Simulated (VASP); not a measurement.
A convergence study with VASP on SnO (litharge): a few settings are varied, all else stays as given below, so the limit is that of these other settings. The cell's lengths are 1 % over those of the tabulated start and one atom is moved, so it is off equilibrium.

```
SnO
1.0
    3.83800     0.00000     0.00000
    0.00000     3.83800     0.00000
    0.00000     0.00000     4.88840
Sn O
2 2
Cartesian
  1.91900   0.00000   3.72496
  0.00000   1.91900   1.16344
  1.91900   1.91900   0.00000
  0.06060   0.00000   0.00000
```

All values below come from PBE GGA, VASP's PBE PAW potentials (set 64) (plane waves; VASP 6.6.1). The last row used: ADDGRID = .TRUE., 600 eV cut-off, 7×7×5 Γ-centred mesh, Gaussian smearing of 0.050 eV, potentials Sn_d O.

Unless said otherwise, spin-orbit coupling is left out, though it shifts the bands of the heavy elements here. Gaps are read on the run's mesh, which can miss a band edge.

```csv
setting,E (eV/atom),pressure (GPa),largest force (eV/Å),gap on the mesh (eV),plane waves
"ADDGRID = unset, ENCUT = 300, PREC = Low",-5.7473,-19.25,0.471,0.340,874
"ADDGRID = unset, ENCUT = 300, PREC = Normal",-5.7468,-19.39,0.463,0.340,874
"ADDGRID = .TRUE., ENCUT = 300, PREC = Normal",-5.7468,-19.37,0.463,0.340,874
"ADDGRID = unset, ENCUT = 300, PREC = Accurate",-5.7444,-19.30,0.415,0.342,874
"ADDGRID = .TRUE., ENCUT = 300, PREC = Accurate",-5.7444,-19.30,0.415,0.342,874
"ADDGRID = unset, ENCUT = 400, PREC = Low",-5.6845,-0.77,0.482,0.372,1322
"ADDGRID = unset, ENCUT = 400, PREC = Normal",-5.6841,-0.88,0.475,0.372,1322
"ADDGRID = .TRUE., ENCUT = 400, PREC = Normal",-5.6840,-0.88,0.475,0.372,1322
"ADDGRID = unset, ENCUT = 400, PREC = Accurate",-5.6832,-0.93,0.476,0.371,1322
"ADDGRID = .TRUE., ENCUT = 400, PREC = Accurate",-5.6832,-0.93,0.476,0.371,1322
"ADDGRID = unset, ENCUT = 500, PREC = Low",-5.6747,1.88,0.474,0.374,1842
"ADDGRID = unset, ENCUT = 500, PREC = Normal",-5.6740,1.76,0.468,0.374,1842
"ADDGRID = .TRUE., ENCUT = 500, PREC = Normal",-5.6740,1.76,0.468,0.374,1842
"ADDGRID = unset, ENCUT = 500, PREC = Accurate",-5.6740,1.76,0.468,0.374,1842
"ADDGRID = .TRUE., ENCUT = 500, PREC = Accurate",-5.6740,1.76,0.468,0.374,1842
"ADDGRID = unset, ENCUT = 600, PREC = Low",-5.6758,1.85,0.474,0.374,2419
"ADDGRID = unset, ENCUT = 600, PREC = Normal",-5.6751,1.74,0.468,0.374,2419
"ADDGRID = .TRUE., ENCUT = 600, PREC = Normal",-5.6751,1.73,0.468,0.374,2419
"ADDGRID = unset, ENCUT = 600, PREC = Accurate",-5.6751,1.73,0.468,0.374,2419
"ADDGRID = .TRUE., ENCUT = 600, PREC = Accurate",-5.6751,1.73,0.468,0.374,2419
```

Left out are rungs that failed or repeat a setting and relaxations that didn't move; long series are thinned to 24 rows.

The compound is SnO in the litharge structure. The cell was not relaxed at this level, it is distorted from the ideal structure.
